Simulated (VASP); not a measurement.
Input of a VASP 6.6.1 run:

Contents of INCAR:

```
PREC     = Accurate       # precision mode
ENCUT    = 520            # plane-wave cutoff, eV
EDIFF    = 1E-6           # SCF threshold, eV
ISMEAR   = -1             # smearing method
SIGMA    = 0.05           # smearing width, eV
LREAL    = F              # projectors in reciprocal space
LASPH    = T              # aspherical terms in the spheres
NELM     = 150            # most SCF steps
ALGO     = Normal         # electronic algorithm
ISIF     = 2              # what is computed and relaxed
LWAVE    = F              # write WAVECAR
LCHARG   = T              # write CHGCAR
ISPIN    = 2              # spin polarisation
MAGMOM   = 1 1 1 1 1 0 0  # initial moments
LORBIT   = 11             # projections on sites
LMAXMIX  = 4              # l up to which the mixer works
GGA      = PE             # functional
IVDW     = 12             # dispersion correction
LELF     = T              # ELF
LVHAR    = T            
LVACPOTAV= T
```

File KPOINTS:

```
regular mesh
0
Gamma
  12 12 1
```

The input POSCAR:

```
Ni5C2
1.0
    2.4920000000      0.0000000000      0.0000000000
   -1.2460000000      2.1581353062      0.0000000000
    0.0000000000      0.0000000000     24.1360000000
Ni C
5 2
Direct
    0.0000000000      0.0000000000      0.2693072589
    0.3333333333      0.6666666667      0.3535797149
    0.6666666667      0.3333333333      0.4378521710
    0.0000000000      0.0000000000      0.5221246271
    0.3333333333      0.6666666667      0.6063970832
    0.3333333333      0.6666666667      0.7306927411
    0.6666666667      0.3333333333      0.7306927411
```

Potentials or basis: VASP PAW PBE potentials, release 64 (Ni, C).

Run with:

```sh
$ cat potpaw_PBE.64/Ni/POTCAR potpaw_PBE.64/C/POTCAR > POTCAR
$ mpirun -np 1 vasp_std > vasp.out
```

Task: What does it give for the largest force?

Result: 0.258 eV/Å.

Task: What does it give for the dispersion energy per atom?

Result: -0.315 eV.

Task: Estimate the site moments.

Result: Ni +0.70, +0.71, +0.68, +0.69; C -0.00, +0.01 μB.

Forces on the atoms (eV/Å):
```
Ni   0.000  0.000  0.258
Ni   0.000  0.000 -0.012
Ni   0.000  0.000  0.014
Ni   0.000  0.000  0.019
Ni   0.000  0.000 -0.253
C    0.000  0.000 -0.046
C    0.000  0.000  0.020
```

The PBE+D3(BJ) single point behind this (7 atoms in its input) took 6.4 min of wall time on one MPI rank of Intel Xeon 6975P-C (Granite Rapids). The host was shared, so the time is rough.
